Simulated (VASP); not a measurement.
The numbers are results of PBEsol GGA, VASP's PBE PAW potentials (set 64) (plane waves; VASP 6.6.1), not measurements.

A VASP calculation is set up with these files.

**INCAR**
```
SYSTEM=CrSb
PREC=Accurate; ENCUT=400; LREAL=.FALSE.
LASPH=.TRUE.
EDIFF=1E-6; NELM=100; ALGO=Normal
LMAXMIX=4
ISMEAR=1; SIGMA=0.1
GGA=PS
MAGMOM=3.0 0.0
ISPIN=2
IBRION=2; NSW=60; ISIF=3
EDIFFG=-0.01
LWAVE=.FALSE.; LCHARG=.FALSE.; LORBIT=10
```

**KPOINTS**
```
Automatic
0
G
9 9 9
0 0 0
```

POSCAR:
```
CrSb
1
    3.6140000000     0.0000000000     0.0000000000
    0.0000000000     3.6140000000     0.0000000000
    0.0000000000     0.0000000000     3.6140000000
Cr Sb
1 1
Direct
  0.0000000000   0.0000000000   0.0000000000
  0.5000000000   0.5000000000   0.5000000000
```

POTCAR, in this order: Cr_pv Sb (PBE.64 set). Program: vasp_std.

Output of the run:

File OSZICAR:
```
...
DAV:   8    -0.580390665779E+01    0.38465E-01   -0.21365E-01  2200   0.536E+00    0.385E+00
DAV:   9    -0.579970723708E+01    0.41994E-02   -0.15027E-02  2074   0.163E+00    0.266E+00
DAV:  10    -0.579916849491E+01    0.53874E-03   -0.68544E-04  2348   0.273E-01    0.152E+00
DAV:  11    -0.579897700199E+01    0.19149E-03   -0.21683E-04  2194   0.171E-01    0.622E-01
DAV:  12    -0.579891413715E+01    0.62865E-04   -0.83180E-05  2218   0.126E-01    0.383E-01
DAV:  13    -0.579889817929E+01    0.15958E-04   -0.29237E-05  2146   0.794E-02    0.183E-01
DAV:  14    -0.579889661257E+01    0.15667E-05   -0.85369E-06  2206   0.421E-02    0.663E-02
DAV:  15    -0.579889717977E+01   -0.56719E-06   -0.10930E-06  1068   0.145E-02
   3 F= -.57988972E+01 E0= -.57985084E+01  d E =0.769724E+01  mag=    -0.0000
       N       E                     dE             d eps       ncg     rms          rms(c)
DAV:   1    -0.164286598940E+03   -0.15849E+03   -0.22256E+03  1984   0.771E+02    0.102E+03
DAV:   2    -0.125404133633E+03    0.38882E+02   -0.27370E+03  2890   0.309E+02    0.409E+02
DAV:   3    -0.214192188642E+02    0.10398E+03   -0.13437E+02  2574   0.192E+02    0.293E+02
DAV:   4    -0.142177951985E+02    0.72014E+01   -0.29471E+01  2430   0.496E+01    0.228E+02
DAV:   5    -0.148073048188E+02   -0.58951E+00   -0.38138E+00  2386   0.216E+01    0.228E+02
DAV:   6    -0.141469435640E+02    0.66036E+00   -0.24750E+00  2190   0.189E+01    0.649E+01
DAV:   7    -0.169787950792E+02   -0.28319E+01   -0.74963E+00  2212   0.382E+01    0.182E+01
DAV:   8    -0.165459735827E+02    0.43282E+00   -0.33824E-01  2320   0.531E+00    0.165E+01
DAV:   9    -0.154847070751E+02    0.10613E+01   -0.33783E-01  2136   0.711E+00    0.124E+01
DAV:  10    -0.151255896566E+02    0.35912E+00   -0.57959E-02  2326   0.266E+00    0.110E+01
DAV:  11    -0.140994510705E+02    0.10261E+01   -0.79886E-01  2108   0.111E+01    0.529E+00
DAV:  12    -0.138643915522E+02    0.23506E+00   -0.19324E-01  2268   0.482E+00    0.357E+00
DAV:  13    -0.137697192440E+02    0.94672E-01   -0.12048E-01  2140   0.407E+00    0.305E+00
DAV:  14    -0.137625452456E+02    0.71740E-02   -0.38176E-02  2374   0.212E+00    0.198E+00
DAV:  15    -0.137627169430E+02   -0.17170E-03   -0.13015E-03  2126   0.322E-01    0.128E+00
DAV:  16    -0.137622220370E+02    0.49491E-03   -0.33994E-04  2412   0.237E-01    0.905E-01
DAV:  17    -0.137619185036E+02    0.30353E-03   -0.53928E-04  2306   0.263E-01    0.298E-01
DAV:  18    -0.137619023943E+02    0.16109E-04   -0.97554E-05  2146   0.658E-02    0.644E-02
DAV:  19    -0.137619045681E+02   -0.21738E-05   -0.89575E-06  2400   0.369E-02    0.333E-02
DAV:  20    -0.137619030125E+02    0.15555E-05   -0.42721E-06  2204   0.271E-02    0.223E-02
DAV:  21    -0.137619035479E+02   -0.53533E-06   -0.31327E-07  1238   0.796E-03
   4 F= -.13761904E+02 E0= -.13761905E+02  d E =-.265770E+00  mag=     0.0002
       N       E                     dE             d eps       ncg     rms          rms(c)
DAV:   1    -0.192393598959E+02   -0.54775E+01   -0.69647E+01  2482   0.116E+02    0.214E+01
DAV:   2    -0.198053034106E+02   -0.56594E+00   -0.47120E+01  2038   0.926E+01    0.193E+01
DAV:   3    -0.141407996885E+02    0.56645E+01   -0.19647E+01  2040   0.601E+01    0.534E+00
DAV:   4    -0.139559161367E+02    0.18488E+00   -0.83710E-01  2164   0.863E+00    0.263E+00
DAV:   5    -0.139136196147E+02    0.42297E-01   -0.56569E-02  2344   0.245E+00    0.135E+00
DAV:   6    -0.139061938659E+02    0.74257E-02   -0.15652E-02  2362   0.963E-01    0.179E-01
DAV:   7    -0.139061417870E+02    0.52079E-04   -0.10113E-03  2272   0.301E-01    0.595E-02
DAV:   8    -0.139061264493E+02    0.15338E-04   -0.53753E-05  2474   0.778E-02    0.492E-02
DAV:   9    -0.139061290252E+02   -0.25759E-05   -0.28359E-06  2352   0.130E-02    0.486E-02
DAV:  10    -0.139061127375E+02    0.16288E-04   -0.11336E-05  2400   0.374E-02    0.296E-02
DAV:  11    -0.139061106285E+02    0.21090E-05   -0.17607E-06  1842   0.138E-02    0.124E-02
DAV:  12    -0.139061095614E+02    0.10671E-05   -0.17469E-06  2046   0.158E-02    0.104E-02
DAV:  13    -0.139061094683E+02    0.93054E-07   -0.28445E-07  1112   0.702E-03
   5 F= -.13906109E+02 E0= -.13906309E+02  d E =-.409976E+00  mag=     0.0000
       N       E                     dE             d eps       ncg     rms          rms(c)
DAV:   1    -0.142609235372E+02   -0.35481E+00   -0.42211E+00  1996   0.306E+01    0.542E+00
DAV:   2    -0.145836906719E+02   -0.32277E+00   -0.47216E+00  2138   0.288E+01    0.612E+00
DAV:   3    -0.139249994225E+02    0.65869E+00   -0.13561E+00  2052   0.157E+01    0.642E-01
DAV:   4    -0.139200169482E+02    0.49825E-02   -0.48481E-02  2062   0.163E+00    0.472E-01
DAV:   5    -0.139177974708E+02    0.22195E-02   -0.87716E-03  2190   0.125E+00    0.110E-01
DAV:   6    -0.139177808240E+02    0.16647E-04   -0.63679E-04  2182   0.352E-01    0.640E-02
DAV:   7    -0.139177388156E+02    0.42008E-04   -0.92926E-05  2648   0.131E-01    0.160E-02
DAV:   8    -0.139177400291E+02   -0.12134E-05   -0.29448E-06  2282   0.147E-02    0.187E-02
DAV:   9    -0.139177368304E+02    0.31987E-05   -0.20671E-06  1812   0.161E-02    0.843E-03
DAV:  10    -0.139177368686E+02   -0.38219E-07   -0.39795E-07  1138   0.587E-03
   6 F= -.13917737E+02 E0= -.13917906E+02  d E =-.421604E+00  mag=    -0.0001
       N       E                     dE             d eps       ncg     rms          rms(c)
DAV:   1    -0.139398319608E+02   -0.22095E-01   -0.28229E-01  2008   0.777E+00    0.135E+00
DAV:   2    -0.139529109409E+02   -0.13079E-01   -0.25187E-01  2040   0.685E+00    0.145E+00
DAV:   3    -0.139183132411E+02    0.34598E-01   -0.82129E-02  2074   0.397E+00    0.177E-01
DAV:   4    -0.139177938905E+02    0.51935E-03   -0.25727E-03  2008   0.400E-01    0.474E-02
DAV:   5    -0.139177879370E+02    0.59536E-05   -0.29091E-05  2364   0.548E-02    0.366E-02
DAV:   6    -0.139177865566E+02    0.13804E-05   -0.83943E-06  2280   0.318E-02    0.151E-02
DAV:   7    -0.139177892501E+02   -0.26935E-05   -0.75881E-07  1614   0.968E-03    0.215E-02
DAV:   8    -0.139177842728E+02    0.49773E-05   -0.33475E-06  2054   0.218E-02    0.551E-03
DAV:   9    -0.139177844352E+02   -0.16236E-06   -0.20568E-07  1052   0.441E-03
   7 F= -.13917784E+02 E0= -.13917963E+02  d E =-.421651E+00  mag=    -0.0001
       N       E                     dE             d eps       ncg     rms          rms(c)
DAV:   1    -0.139511788851E+02   -0.33395E-01   -0.42180E-01  2020   0.956E+00    0.167E+00
DAV:   2    -0.139766229832E+02   -0.25444E-01   -0.41758E-01  2064   0.872E+00    0.186E+00
DAV:   3    -0.139181299996E+02    0.58493E-01   -0.12818E-01  2080   0.494E+00    0.192E-01
DAV:   4    -0.139175329247E+02    0.59707E-03   -0.38281E-03  2050   0.387E-01    0.857E-02
DAV:   5    -0.139174503996E+02    0.82525E-04   -0.23267E-04  2284   0.196E-01    0.377E-02
DAV:   6    -0.139174504344E+02   -0.34860E-07   -0.31165E-05  2320   0.724E-02    0.196E-02
DAV:   7    -0.139174501626E+02    0.27187E-06   -0.78767E-06  2418   0.370E-02
   8 F= -.13917450E+02 E0= -.13917617E+02  d E =0.334273E-03  mag=    -0.0008
       N       E                     dE             d eps       ncg     rms          rms(c)
DAV:   1    -0.139305700162E+02   -0.13120E-01   -0.15965E-01  2020   0.584E+00    0.102E+00
DAV:   2    -0.139383515319E+02   -0.77815E-02   -0.14499E-01  2052   0.519E+00    0.110E+00
DAV:   3    -0.139183200828E+02    0.20031E-01   -0.47087E-02  2068   0.300E+00    0.131E-01
DAV:   4    -0.139180352970E+02    0.28479E-03   -0.14477E-03  2026   0.292E-01    0.417E-02
DAV:   5    -0.139180401759E+02   -0.48789E-05   -0.19944E-05  2322   0.456E-02    0.458E-02
DAV:   6    -0.139180498547E+02   -0.96788E-05   -0.16760E-06  1908   0.131E-02    0.535E-02
DAV:   7    -0.139180300839E+02    0.19771E-04   -0.55722E-06  2196   0.288E-02    0.270E-02
DAV:   8    -0.139180232349E+02    0.68489E-05   -0.65286E-06  2244   0.265E-02    0.550E-03
DAV:   9    -0.139180240252E+02   -0.79026E-06   -0.50410E-07  1040   0.877E-03
   9 F= -.13918024E+02 E0= -.13918198E+02  d E =-.239590E-03  mag=     0.0000
```

File OUTCAR:
```
------------------------ aborting loop because EDIFF is reached ----------------------------------------
  FORCE on cell =-STRESS in cart. coord.  units (eV):
  Direction    XX          YY          ZZ          XY          YZ          ZX
  --------------------------------------------------------------------------------------
  Total        0.0033092      0.0033092      0.0033092     -0.0000000     -0.0000000      0.0000000
  in kB        0.1665148      0.1665148      0.1665148     -0.0000000     -0.0000000      0.0000000
  external PRESSURE =       0.1665148 kB  Pullay stress =       0.0000000 kB
  volume of cell :       31.84
      direct lattice vectors                 reciprocal lattice vectors
     3.169512003 -0.000000000  0.000000000     0.315505983 -0.000000000 -0.000000000
     0.000000000  3.169512003 -0.000000000     0.000000000  0.315505983 -0.000000000
     0.000000000  0.000000000  3.169512003    -0.000000000  0.000000000  0.315505983
 POSITION                                       TOTAL-FORCE (eV/Angst)
 -----------------------------------------------------------------------------------
      0.00000      0.00000      0.00000        -0.000000      0.000000      0.000000
      1.58476      1.58476      1.58476         0.000000     -0.000000      0.000000
 -----------------------------------------------------------------------------------
    total drift:                               -0.000000      0.000000      0.000000
  FREE ENERGIE OF THE ION-ELECTRON SYSTEM (eV)
  ---------------------------------------------------
  free  energy   TOTEN  =       -13.9180240252 eV

  energy  without entropy=      -13.9185458737  energy(sigma->0) =      -13.91819797

 total charge

# of ion       s       p       d       tot
------------------------------------------
    1        0.265   6.237   4.341  10.843
    2        1.124   1.290   0.110   2.524
--------------------------------------------------
tot          1.389   7.527   4.451  13.366

 magnetization (x)

# of ion       s       p       d       tot
------------------------------------------
    1        0.000   0.000   0.000   0.000
    2       -0.000  -0.000   0.000  -0.000
--------------------------------------------------
tot         -0.000  -0.000   0.000   0.000

 reached required accuracy - stopping structural energy minimisation
```
(Selected blocks of OUTCAR.)

### CONTCAR
```
CrSb
   1.00000000000000
     3.1695120031427546   -0.0000000000000000    0.0000000000000000
     0.0000000000000000    3.1695120031427546   -0.0000000000000000
     0.0000000000000000    0.0000000000000000    3.1695120031427546
  Cr              Sb
     1     1
Direct
     0.0000000000000000    0.0000000000000000    0.0000000000000000
     0.5000000000000000    0.5000000000000000    0.5000000000000000
```

Energy and stress use the plane-wave basis of the starting cell. Cr was started with a moment of 3 μB, but the run lost it on the way and ended non-magnetic. The moment was not set anew at the final volume, so a magnetic state of lower energy isn't ruled out. Antiferromagnetic orders, which need a larger cell, were not tried.

The structure was generated: CrSb was put into the CsCl type type (Pm-3m), which need not be its known phase. This run relaxes it. Symmetry was kept, so distortions that lower it aren't found.
